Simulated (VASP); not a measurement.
# HfSnSe3S in VASP: notebook

HfSnSe3S is run at these levels: PBE, HSE06; tasks: single point.

Everything below comes from runs of VASP 6.6.1. Logs are shortened: lines on timing, memory, paths and dates and some standing lists are left out, and cuts for length are marked.

## 1. The cell of the first run

The cell holds a slab with vacuum, 6 atoms: a = 3.741 Å, b = 3.741 Å, c = 42.800 Å, α = 90.00°, β = 90.00°, γ = 120.00°.

## 2. Single point, PBE

Contents of INCAR:

```
PREC = Accurate ; ENCUT = 400
EDIFF = 1E-6 ; ISMEAR = 0
SIGMA = 0.01 ; LREAL = F
LASPH = T ; NELM = 120
ALGO = Normal ; ISIF = 2
LWAVE = F ; LCHARG = T
LDIPOL = T ; IDIPOL = 3
DIPOL = 0.5 0.5 0.500 ; GGA = PE
LELF = T ; LVHAR = T
LVACPOTAV = T ; NBANDS = 33
GGA_COMPAT = F ; NELMDL = -8
LUSENCCL = F
```

Contents of KPOINTS:

```
Automatic mesh
0
Gamma
  6 6 1
```

Contents of POSCAR:

```
HfSnSe3S
1.0
    3.7407001461      0.0000000000      0.0000000000
   -1.8703500730      3.2395413544      0.0000000000
    0.0000000000      0.0000000000     42.8000000000
Sn S Se Hf
1 1 3 1
Direct
    0.0000000000      0.0000000000      0.4232616645
    0.3333333333      0.6666666667      0.4574722204
    0.6666666667      0.3333333333      0.3854049123
    0.0000000000      0.0000000000      0.6145950877
    0.3333333333      0.6666666667      0.5408116908
    0.6666666667      0.3333333333      0.5776356356
```

Potentials or basis: VASP PAW PBE potentials, release 64 (Sn_d, S, Se, Hf_pv).

Started as:

```console
> cat potpaw_PBE.64/Sn_d/POTCAR potpaw_PBE.64/S/POTCAR potpaw_PBE.64/Se/POTCAR potpaw_PBE.64/Hf_pv/POTCAR > POTCAR
> mpirun -np 1 vasp_std > vasp.out
```

OUTCAR:

```text
PREC = Accurate
   ENCUT = 400
   EDIFF = 1E-6
   ISMEAR = 0
   LREAL = F
   LASPH = T
   NELM = 120
   ISIF = 2
   GGA = PE
   NELMDL = -8

 ion  position               nearest neighbor table
   1  0.000  0.000  0.423-   2 2.61   2 2.61   2 2.61   3 2.70   3 2.70   3 2.70
   2  0.333  0.667  0.457-   1 2.61   1 2.61   1 2.61
   3  0.667  0.333  0.385-   1 2.70   1 2.70   1 2.70
   4  0.000  0.000  0.615-   6 2.68   6 2.68   6 2.68
   5  0.333  0.667  0.541-   6 2.67   6 2.67   6 2.67
   6  0.667  0.333  0.578-   5 2.67   5 2.67   5 2.67   4 2.68   4 2.68   4 2.68

  LATTYP: Found a hexagonal cell.
 ALAT       =     3.7407001461
 C/A-ratio  =    11.4417083242

  Lattice vectors:

 A1 = (   3.7407001461,   0.0000000000,   0.0000000000)
 A2 = (  -1.8703500730,   3.2395413544,   0.0000000000)
 A3 = (   0.0000000000,   0.0000000000,  42.8000000000)

Analysis of symmetry for initial positions (statically):
=====================================================================
 Subroutine PRICEL returns:
 Original cell was already a primitive cell.

 Routine SETGRP: Setting up the symmetry group for a
 hexagonal supercell.

 Subroutine GETGRP returns: Found  6 space group operations
 (whereof  6 operations were pure point group operations)
 out of a pool of 24 trial point group operations.

The static configuration has the point symmetry C_3v.

Analysis of symmetry for dynamics (positions and initial velocities):
=====================================================================
 Subroutine PRICEL returns:
 Original cell was already a primitive cell.

 Routine SETGRP: Setting up the symmetry group for a
 hexagonal supercell.

 Subroutine GETGRP returns: Found  6 space group operations
 (whereof  6 operations were pure point group operations)
 out of a pool of 24 trial point group operations.

The dynamic configuration has the point symmetry C_3v.

 Subroutine INISYM returns: Found  6 space group operations
 (whereof  6 operations are pure point group operations),
 and found     1 'primitive' translations

----------------------------------------------------------------------------------------

                                     Primitive cell

  volume of cell :     518.6569

  direct lattice vectors                    reciprocal lattice vectors
     3.740700146  0.000000000  0.000000000     0.267329634  0.154342836 -0.000000000
    -1.870350073  3.239541354  0.000000000     0.000000000  0.308685672  0.000000000
     0.000000000  0.000000000 42.800000000     0.000000000 -0.000000000  0.023364486

  length of vectors
     3.740700146  3.740700146 42.800000000     0.308685672  0.308685672  0.023364486

  position of ions in fractional coordinates (direct lattice)
     0.000000000  0.000000000  0.423261665
     0.333333333  0.666666667  0.457472220
     0.666666667  0.333333333  0.385404912
     0.000000000  0.000000000  0.614595088
     0.333333333  0.666666667  0.540811691
     0.666666667  0.333333333  0.577635636

  ion indices of the primitive-cell ions
   primitive index   ion index
                 1           1
                 2           2
                 3           3
                 4           4
                 5           5
                 6           6

----------------------------------------------------------------------------------------

 KPOINTS: Automatic mesh

Automatic generation of k-mesh.
 Grid dimensions read from file:
 generate k-points for:    6    6    1

 Generating k-lattice:

  Cartesian coordinates                     Fractional coordinates (reciprocal lattice)
     0.044554939  0.025723806 -0.000000000     0.166666667 -0.000000000  0.000000000
     0.000000000  0.051447612  0.000000000     0.000000000  0.166666667  0.000000000
     0.000000000 -0.000000000  0.023364486     0.000000000  0.000000000  1.000000000

  Length of vectors
     0.051447612  0.051447612  0.023364486

  Shift w.r.t. Gamma in fractional coordinates (k-lattice)
     0.000000000  0.000000000  0.000000000

 Subroutine IBZKPT returns following result:
 ===========================================

 Found      7 irreducible k-points:

 Following reciprocal coordinates:
            Coordinates               Weight
  0.000000  0.000000  0.000000      1.000000
  0.166667  0.000000  0.000000      6.000000
  0.333333  0.000000  0.000000      6.000000
  0.500000  0.000000  0.000000      3.000000
  0.166667  0.166667  0.000000      6.000000
  0.333333  0.166667  0.000000     12.000000
  0.333333  0.333333  0.000000      2.000000
   k-points           NKPTS =      7   k-points in BZ     NKDIM =      7   number of bands    NBANDS=     33
   number of dos      NEDOS =    301   number of ions     NIONS =      6
   total plane-waves  NPLWV = 161280
   dimension x,y,z NGX =    24 NGY =   24 NGZ =  280
   dimension x,y,z NGXF=    48 NGYF=   48 NGZF=  560
   ions per type =               1   1   3   1
   NGX,Y,Z   is equivalent  to a cutoff of  10.67, 10.67, 10.88 a.u.
   NGXF,Y,Z  is equivalent  to a cutoff of  21.33, 21.33, 21.75 a.u.
 SYSTEM =  unknown system
   PREC   = accura    normal or accurate (medium, high low for compatibility)
   ISTART =      0    job   : 0-new  1-cont  2-samecut
   ICHARG =      2    charge: 1-file 2-atom 10-const
   ISPIN  =      1    spin polarized calculation?
   LNONCOLLINEAR =      F non collinear calculations
   LSORBIT =      F    spin-orbit coupling
   LASPH  =      T    aspherical Exc in radial PAW
   ENCUT  =  400.0 eV  29.40 Ry    5.42 a.u.   6.10  6.10 69.80*2*pi/ulx,y,z
   NELM   =    120;   NELMIN=  2; NELMDL= -8     # of ELM steps
   EDIFF  = 0.1E-05   stopping-criterion for ELM
   LREAL  =      F    real-space projection
[... 7 lines left out ...]
   TEBEG  =    0.0;   TEEND  =   0.0 temperature during run
   PSTRESS=    0.0 pullay stress
   NELECT =      48.0000    total number of electrons
   NUPDOWN=      -1.0000    fix difference up-down
   EMIN   =  10.00;   EMAX   =-10.00  energy-range for DOS
   EFERMI =   0.00;   METHOD = LEGACY
   ISMEAR =     0;   SIGMA  =   0.01  broadening in eV -4-tet -1-fermi 0-gaus
   EFERMI_NEDOS =   21; number of points for ismear=-14 and -15
   IALGO  =     38    algorithm
   IMIX   =      4    mixing-type and parameters
     AMIX     =   0.40;   BMIX     =  1.00
     AMIX_MAG =   1.60;   BMIX_MAG =  1.00
  volume/ion in A,a.u.               =      86.44       583.34
  Fermi-wavevector in a.u.,A,eV,Ry     =   0.740506  1.399353  7.460741  0.548349
  Thomas-Fermi vector in A             =   1.834924
   LORBIT       =      0    0 simple, 1 ext, 2 COOP (PROOUT), +10 PAW based schemes
   GGA     = PE    functional components
   LHFCALC =     F    Hartree Fock is set to
   AEXX    =    0.0000 exact exchange contribution
   IVDW    =     0    specifies the selected vdW correction
   LEPSILON=     F    determine dielectric tensor
   LRPA    =     F    only Hartree local field effects (RPA)
 non-spin polarized calculation
 Gauss-broadening in eV      SIGMA  =   0.01
  energy-cutoff  :      400.00
  volume of cell :      518.66
 maximum number of plane-waves:      9498
   NGX = 13   NGY = 13   NGZ =139

 number of electron      48.0000016 magnetization

 dipolmoment           0.000000      0.000000      0.027177 electrons x Angstroem

 Free energy of the ion-electron system (eV)
  ---------------------------------------------------
  ext. energy  EPLUGINS =         0.00000000
  ---------------------------------------------------
  free energy    TOTEN  =       -33.39823038 eV

  energy without entropy =      -33.39823026  energy(sigma->0) =      -33.39823032

 E-fermi :  -2.5660     XC(G=0):  -3.0314

 val. band max:       -2.5953617822   @ k =   0.0000   0.0000   0.0000
 cond. band min:      -2.5360554302   @ k =   0.5000   0.0000   0.0000
 fundamental gap:      0.0593063520
 Fermi energy:        -2.5660336996

 k-point     1 :       0.0000    0.0000    0.0000
  band No.  band energies     occupation
      1     -33.8845      2.00000
      2     -33.8095      2.00000
      3     -33.8095      2.00000
      4     -24.6526      2.00000
      5     -24.6526      2.00000
      6     -24.6149      2.00000
[... 25 lines left out ...]
     32       1.8639      0.00000
     33       2.1439      0.00000

 k-point     2 :       0.1667    0.0000    0.0000
  band No.  band energies     occupation
      1     -33.8775      2.00000
      2     -33.8434      2.00000
      3     -33.8172      2.00000
      4     -24.6654      2.00000
      5     -24.6409      2.00000
      6     -24.6083      2.00000
[... 25 lines left out ...]
     32       1.9259      0.00000
     33       2.2679      0.00000

 k-point     3 :       0.3333    0.0000    0.0000
  band No.  band energies     occupation
      1     -33.9108      2.00000
      2     -33.8630      2.00000
      3     -33.8325      2.00000
      4     -24.6958      2.00000
      5     -24.6272      2.00000
      6     -24.6206      2.00000
[... 25 lines left out ...]
     32       2.4258      0.00000
     33       2.5811      0.00000

 k-point     4 :       0.5000    0.0000    0.0000
  band No.  band energies     occupation
      1     -33.9438      2.00000
      2     -33.8559      2.00000
      3     -33.8402      2.00000
      4     -24.7120      2.00000
      5     -24.6266      2.00000
      6     -24.6256      2.00000
[... 25 lines left out ...]
     32       2.4869      0.00000
     33       2.7345      0.00000

 k-point     5 :       0.1667    0.1667    0.0000
  band No.  band energies     occupation
      1     -33.8874      2.00000
      2     -33.8670      2.00000
      3     -33.8350      2.00000
      4     -24.6801      2.00000
      5     -24.6370      2.00000
      6     -24.6117      2.00000
[... 25 lines left out ...]
     32       2.1252      0.00000
     33       2.5178      0.00000

 k-point     6 :       0.3333    0.1667    0.0000
  band No.  band energies     occupation
      1     -33.9264      2.00000
      2     -33.8588      2.00000
      3     -33.8551      2.00000
      4     -24.6951      2.00000
      5     -24.6388      2.00000
      6     -24.6166      2.00000
[... 25 lines left out ...]
     32       2.5617      0.00000
     33       3.0081      0.00000

 k-point     7 :       0.3333    0.3333    0.0000
  band No.  band energies     occupation
      1     -33.9025      2.00000
      2     -33.9022      2.00000
      3     -33.8526      2.00000
      4     -24.6704      2.00000
      5     -24.6671      2.00000
      6     -24.5977      2.00000
[... 25 lines left out ...]
     32       2.4384      0.00000
     33       3.3049      0.00000

------------------------ aborting loop because EDIFF is reached ----------------------------------------

  FORCE on cell =-STRESS in cart. coord.  units (eV):
  Direction    XX          YY          ZZ          XY          YZ          ZX
  --------------------------------------------------------------------------------------
  -------------------------------------------------------------------------------------
  Total        1.5980929      1.5980929      0.9934905      0.0000000      0.0000000      0.0000000
  in kB        4.9366509      4.9366509      3.0689804      0.0000000      0.0000000      0.0000000
  external PRESSURE =       4.3140940 kB  Pullay stress =       0.0000000 kB

 VOLUME and BASIS-vectors are now :
 -----------------------------------------------------------------------------
  energy-cutoff  :      400.00
  volume of cell :      518.66
      direct lattice vectors                 reciprocal lattice vectors
     3.740700146  0.000000000  0.000000000     0.267329634  0.154342836 -0.000000000
    -1.870350073  3.239541354  0.000000000     0.000000000  0.308685672  0.000000000
     0.000000000  0.000000000 42.800000000     0.000000000 -0.000000000  0.023364486

 POSITION                                       TOTAL-FORCE (eV/Angst)
 -----------------------------------------------------------------------------------
      0.00000      0.00000     18.11560         0.000000     -0.000000     -0.019900
     -0.00000      2.15969     19.57981        -0.000000     -0.000000     -0.000792
      1.87035      1.07985     16.49533         0.000000      0.000000     -0.111919
      0.00000      0.00000     26.30467         0.000000     -0.000000      0.035021
     -0.00000      2.15969     23.14674        -0.000000     -0.000000      0.040253
      1.87035      1.07985     24.72281         0.000000     -0.000000      0.057337
 -----------------------------------------------------------------------------------
    total drift:                               -0.000000     -0.000000     -0.000726

  FREE ENERGIE OF THE ION-ELECTRON SYSTEM (eV)
  ---------------------------------------------------
  free  energy   TOTEN  =       -33.3982303765 eV

  energy  without entropy=      -33.3982302601  energy(sigma->0) =      -33.39823032

 vacuum level on the upper side and lower side of the slab         2.925         2.519
```

Wall time 45 s (1 × NVIDIA H100 80GB with 1 thread of AMD EPYC 7R13 (Zen 3), shared host); peak memory 1.5 GiB.

What came out:

```
Free energy            : -33.3982 eV
Largest force          : 0.112 eV/Å
Band gap on the k mesh : 0.06 eV (least direct gap 0.92 eV)
```

Forces in eV/Å, atoms in the order of the input:
```
Sn   0.000  0.000 -0.020
S    0.000  0.000 -0.001
Se   0.000  0.000 -0.112
Se   0.000  0.000  0.035
Se   0.000  0.000  0.040
Hf   0.000  0.000  0.057
```

Caveat: semilocal functionals underestimate gaps, and a narrow one can read as zero; spin-orbit coupling is left out, which moves the levels of the heavy elements.

## 3. Single point, HSE06

POSCAR is that of step 2.

Contents of INCAR.step1:

```
SYSTEM = HfSnSe3S
PREC     = Accurate       ! precision mode
ENCUT    = 400            ! plane-wave cutoff, eV
EDIFF    = 1E-5           ! SCF threshold, eV
ISMEAR   = 0              ! smearing method
SIGMA    = 0.01           ! smearing width, eV
LREAL    = .FALSE.        ! projectors in reciprocal space
LASPH    = .TRUE.         ! aspherical terms in the spheres
NELM     = 120            ! most SCF steps
ALGO     = Normal         ! electronic algorithm
ISIF     = 2              ! what is computed and relaxed
LWAVE    = .TRUE.         ! write WAVECAR
LCHARG   = .FALSE.        ! write CHGCAR
LDIPOL   = .TRUE.       
IDIPOL   = 3            
DIPOL    = 0.5 0.5 0.500
GGA      = PE             ! functional
NBANDS   = 33             ! bands
GGA_COMPAT= .FALSE.      
NELMDL   = -8           
LUSENCCL = .FALSE.
```

Contents of INCAR.step2:

```
SYSTEM = HfSnSe3S
PREC     = Accurate       ! precision mode
ENCUT    = 400            ! plane-wave cutoff, eV
EDIFF    = 1E-6           ! SCF threshold, eV
ISMEAR   = 0              ! smearing method
SIGMA    = 0.01           ! smearing width, eV
LREAL    = .FALSE.        ! projectors in reciprocal space
LASPH    = .TRUE.         ! aspherical terms in the spheres
NELM     = 120            ! most SCF steps
ALGO     = Normal         ! electronic algorithm
ISIF     = 2              ! what is computed and relaxed
LWAVE    = .FALSE.        ! write WAVECAR
LCHARG   = .FALSE.        ! write CHGCAR
LDIPOL   = .TRUE.       
IDIPOL   = 3            
DIPOL    = 0.5 0.5 0.500
GGA      = PE             ! functional
LHFCALC  = .TRUE.         ! exact exchange
HFSCREEN = 0.2079         ! screening, 1/A
PRECFOCK = Normal       
ISTART   = 1            
NBANDS   = 33             ! bands
GGA_COMPAT= .FALSE.      
LUSENCCL = .FALSE.
```

Contents of KPOINTS:

```
regular mesh
0
G
  6 6 1
  0 0 0
```

Potentials or basis: VASP PAW PBE potentials, release 64 (Sn_d, S, Se, Hf_pv).

Started as:

```console
> cat potpaw_PBE.64/Sn_d/POTCAR potpaw_PBE.64/S/POTCAR potpaw_PBE.64/Se/POTCAR potpaw_PBE.64/Hf_pv/POTCAR > POTCAR
> cp INCAR.step1 INCAR
> mpirun -np 1 vasp_std > vasp.out
> cp INCAR.step2 INCAR
> mpirun -np 1 vasp_std > vasp.out
```

Wall time 8.4 min (1 × NVIDIA H100 80GB with 1 thread of AMD EPYC 7R13 (Zen 3), shared host); peak memory 1.5 GiB.

The run converged. Its results:

* Free energy: -40.0497 eV
* Largest force: 0.498 eV/Å
* Band gap on the k mesh: 0.74 eV (least direct gap 1.70 eV)

Forces in eV/Å, atoms in the order of the input:
```
Sn   0.000  0.000 -0.054
S    0.000  0.000 -0.498
Se   0.000  0.000  0.406
Se   0.000  0.000 -0.272
Se   0.000  0.000  0.350
Hf   0.000  0.000  0.068
```

Levels at points of the mesh, in eV from the valence-band top:
```tsv
k point	band 20	band 21	band 22	band 23	band 24	band 25	band 26	band 27	band 28	band 29
(0.00, 0.00, 0.00)	-1.19	-0.87	-0.87	0.00	0.00	1.70	2.26	2.26	2.76	3.30
(0.50, 0.00, 0.00)	-2.74	-2.08	-1.60	-1.40	-1.32	0.74	1.23	4.23	4.26	4.42
```

Caveat: the PAW data sets were made with another functional, which shifts forces and pressure a little; spin-orbit coupling is left out, which moves the levels of the heavy elements.
